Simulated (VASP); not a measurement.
OSZICAR of a VASP run on LiI (space group Fm-3m):

**OSZICAR**
```
       N       E                     dE             d eps       ncg     rms          rms(c)
DAV:   1     0.344289975613E+02    0.34429E+02   -0.30903E+03   342   0.798E+02
DAV:   2    -0.436835341201E+01   -0.38797E+02   -0.37381E+02   478   0.129E+02
DAV:   3    -0.582419166330E+01   -0.14558E+01   -0.14551E+01   427   0.289E+01
DAV:   4    -0.588425648934E+01   -0.60065E-01   -0.60010E-01   522   0.559E+00
DAV:   5    -0.588482870496E+01   -0.57222E-03   -0.57218E-03   443   0.595E-01    0.224E+00
DAV:   6    -0.586716982692E+01    0.17659E-01   -0.25601E-02   406   0.110E+00    0.144E+00
DAV:   7    -0.587717397191E+01   -0.10004E-01   -0.34254E-02   417   0.125E+00    0.329E-01
DAV:   8    -0.587790788973E+01   -0.73392E-03   -0.45713E-03   377   0.511E-01    0.721E-02
DAV:   9    -0.587791270704E+01   -0.48173E-05   -0.12411E-04   454   0.103E-01    0.606E-02
DAV:  10    -0.587792364685E+01   -0.10940E-04   -0.25462E-05   422   0.372E-02    0.380E-02
DAV:  11    -0.587794185372E+01   -0.18207E-04   -0.29679E-05   365   0.442E-02    0.170E-02
DAV:  12    -0.587794326702E+01   -0.14133E-05   -0.68346E-07   337   0.867E-03    0.322E-03
DAV:  13    -0.587794333258E+01   -0.65567E-07   -0.28254E-07   214   0.453E-03
   1 F= -.58779433E+01 E0= -.58779433E+01  d E =-.119362E-23
```

### Question
Which electronic solver shows in the log?

### Answer
It is blocked Davidson (ALGO = Normal, or the opening steps of other solvers). The INCAR had ALGO = Normal.

### Question
Can the final energy be trusted as converged?

### Answer
Only as far as self-consistency goes: the electronic loop met its threshold. One log can't show convergence with the plane-wave cutoff (400 eV here, low for a Li potential with the 1s electrons in the valence) or the k-mesh (5×5×5). It stopped with EDIFF = 1E-6, NELM = 100 (PBE GGA, plane waves, VASP's PBE PAW potentials (set 64)).

The structure comes from a computed database's LiI entry; how it stands against other phases isn't given here. The cell was not relaxed at this level. The run is one of a series of settings (AEXX removed, HFSCREEN removed, ISYM removed, LHFCALC removed, PRECFOCK removed against the base run), some of them coarse on purpose.
